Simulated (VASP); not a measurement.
```xyz
4
Lattice="3.6210 0.0000 0.0000 0.0000 3.6210 0.0000 0.0000 0.0000 3.6210" Properties=species:S:1:pos:R:3 pbc="T T T"
Fe     0.0000     0.0000     0.0000
Ni     0.0000     1.8105     1.8105
Ni     1.8105     0.0000     1.8105
Ni     1.8105     1.8105     0.0000
```
Starting moments (μB, in the order of the record's atoms Fe Ni Ni Ni): 3.0 0.7 0.7 0.7.

The base run (VASP): PBE GGA, plane waves, VASP's PBE PAW potentials (set 64). Numerical set-up: 400 eV cut-off, 8×8×8 Γ-centred mesh, first-order Methfessel-Paxton smearing of 0.10 eV, potentials Fe Ni.

One setting is varied; ΔE counts from the base run. The base run took about 2 core-minutes. The timings are rough (shared machines, no repeats); factors under 2 mean little.

Pressures at a finite cut-off, here 400 eV, hold a Pulay part, which wasn't tested here. They also scatter by some tenths of a GPa between runs that reach the same state: ISPIN = 1 and MAGMOM = 0 0 0 0 both give the non-magnetic state, and their difference in pressure is numerical.

```
setting                                                                   cost over the base run  electronic steps  bands  ΔE (meV/atom)  pressure (GPa)
------------------------------------------------------------------------  ----------------------  ----------------  -----  -------------  --------------
ISPIN = 1, the spin start removed                                                     (withheld)                15     23          306.5          -18.37
MAGMOM = 0 0 0 0                                                            within a factor of 2                15     23          306.5          -17.94
NUPDOWN = 0                                                                 within a factor of 2                16     26          275.5          -15.20
MAGMOM = 5.0 2.7 2.7 2.7                                                    within a factor of 2                16     30            0.0          -10.94
NUPDOWN = 5                                                                 within a factor of 2                17     26            0.0          -10.91
MAGMOM = 0.6 0.13999999999999999 0.13999999999999999 0.13999999999999999    within a factor of 2                18     24            0.0          -11.04
base run                                                                               reference                17     26            0.0          -10.86
NUPDOWN = 2                                                                 within a factor of 2                18     26          179.8          -12.49
NUPDOWN = 3                                                                 within a factor of 2                19     26          102.0          -11.83
NUPDOWN = 1                                                                 within a factor of 2                18     26          241.2          -14.31
MAGMOM = 3.0 -0.7 0.7 -0.7                                                  within a factor of 2                19     24            0.0          -10.94
```

Fill in the missing entry.

- ISPIN = 1, the spin start removed, cost over the base run: about 1/3

Left out are runs that failed, have no time on record or changed the cell.

The compound is Ni3Fe in the L1_2 structure. The cell was not relaxed at this level.
